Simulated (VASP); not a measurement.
These are optB88-vdW, VASP's PBE PAW potentials (set 64) (plane waves; VASP 6.6.1) values and carry that method's errors.

VASP input:

### INCAR
```
# general
SYSTEM    =  MoSe2
PREC      =  Accurate
ENCUT     =  480   # plane-wave cut-off (eV)
LREAL     =  F   # projection in real space or not
LASPH     =  T   # aspherical one-centre terms

# electronic loop
EDIFF     =  1E-6   # SCF stop (eV)
NELM      =  100   # most electronic steps
ALGO      =  Normal   # blocked Davidson
LMAXMIX   =  4   # l cut-off of mixed one-centre charges

# smearing
ISMEAR    =  0   # Gaussian
SIGMA     =  0.05   # width (eV)

# functional
GGA       =  BO
LUSE_VDW  =  T
AGGAC     =  0.0
PARAM1    =  0.1833333333
PARAM2    =  0.22

# ions
IBRION    =  2   # conjugate gradients
NSW       =  60   # most ionic steps
ISIF      =  3   # ions, shape and volume
EDIFFG    =  -0.02   # ionic stop

# output
LWAVE     =  F
LCHARG    =  F
```

File POSCAR:
```
MoSe2
1
    3.3331866255    -0.0000000000     0.0000000000
   -1.6665933128     2.8866247313    -0.0000000000
    0.0000000000     0.0000000000    13.1711537648
Mo Se
2 4
Direct
  0.6666670000   0.3333330000   0.7500000000
  0.3333330000   0.6666670000   0.2500000000
  0.6666670000   0.3333330000   0.3773822248
  0.3333330000   0.6666670000   0.8773822248
  0.3333330000   0.6666670000   0.6226177752
  0.6666670000   0.3333330000   0.1226177752
```

KPOINTS:
```
Automatic mesh
0
Gamma
7 7 2
0 0 0
```

POTCAR, in this order: Mo_sv Se (PBE.64 set). Program: vasp_std.

**Question.** Estimate the energy per atom (σ→0).

**Answer.** 
| Property | Value |
|---|---|
| energy per atom (σ→0) | -4.503 eV/atom |

File OSZICAR:
```
...
DAV:   8    -0.270191967654E+02    0.36315E+00   -0.15202E+00  1247   0.617E+00    0.170E+00
DAV:   9    -0.270229302962E+02   -0.37335E-02   -0.19720E-01  1301   0.202E+00    0.859E-01
DAV:  10    -0.270175967649E+02    0.53335E-02   -0.33534E-02  1311   0.968E-01    0.146E-01
DAV:  11    -0.270178796282E+02   -0.28286E-03   -0.13061E-03  1184   0.190E-01    0.475E-02
DAV:  12    -0.270178669960E+02    0.12632E-04   -0.18129E-04  1251   0.799E-02    0.103E-02
DAV:  13    -0.270178708769E+02   -0.38809E-05   -0.22671E-05  1264   0.262E-02    0.685E-03
DAV:  14    -0.270178706682E+02    0.20866E-06   -0.31660E-06   974   0.979E-03
   1 F= -.27017871E+02 E0= -.27017871E+02  d E =-.270179E+02
```

The compound is MoSe2 in the 2H layered structure. It was relaxed first. The start is the result of an earlier pass.
